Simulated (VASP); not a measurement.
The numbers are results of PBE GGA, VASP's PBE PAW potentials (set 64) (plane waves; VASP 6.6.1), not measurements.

The input files of a VASP run:

### KPOINTS
```
Automatic
0
G
  9 9 9
0 0 0
```

**INCAR**
```
# general
SYSTEM   =  Mg2Si
PREC     =  Accurate
ENCUT    =  500
LREAL    =  .False.
LASPH    =  .True.

# electronic loop
EDIFF    =  1E-6
NELM     =  100
ALGO     =  Normal

# smearing
ISMEAR   =  1
SIGMA    =  0.1

# functional
GGA      =  PE

# ions
IBRION   =  2
NSW      =  40
ISIF     =  3
EDIFFG   =  -0.02
PSTRESS  =  100

# output
LWAVE    =  .False.
LCHARG   =  .False.
```

File POSCAR:
```
Mg2Si
1.0
  0.0000000000   3.0361321759   3.0361321759
  3.0361321759   0.0000000000   3.0361321759
  3.0361321759   3.0361321759   0.0000000000
Mg Si
2 1
Cartesian
  1.5180660880   1.5180660880   1.5180660880
  4.5541982639   4.5541982639   4.5541982639
  0.0000000000   0.0000000000   0.0000000000
```

POTCAR, in this order: Mg Si (PBE.64 set). Program: vasp_std.

**Question.** Estimate the energy per atom (σ→0), without the pressure–volume term.

**Answer.** 
| Quantity | Value |
|---|---|
| energy per atom (σ→0) | -2.894 eV/atom |

OSZICAR:
```
...
DAV:   7    -0.868349231406E+01    0.78885E-01   -0.42435E-01   752   0.300E+00    0.102E+00
DAV:   8    -0.868324704673E+01    0.24527E-03   -0.89502E-03   632   0.729E-01    0.233E-01
DAV:   9    -0.868324004900E+01    0.69977E-05   -0.84384E-05   864   0.695E-02    0.164E-01
DAV:  10    -0.868329889242E+01   -0.58843E-04   -0.14622E-04   648   0.743E-02    0.722E-02
DAV:  11    -0.868329463673E+01    0.42557E-05   -0.66109E-06   728   0.137E-02    0.354E-02
DAV:  12    -0.868329345181E+01    0.11849E-05   -0.69880E-06   608   0.128E-02    0.275E-03
DAV:  13    -0.868329352492E+01   -0.73110E-07   -0.18138E-07   416   0.294E-03
   1 F= -.51896271E+01 E0= -.51897347E+01  d E =-.518963E+01
```

The compound is Mg2Si in the antifluorite structure. It was relaxed first under an external pressure of 10 GPa. F and E0 in the last line of OSZICAR include the pressure–volume term; the energy per atom in the table doesn't.
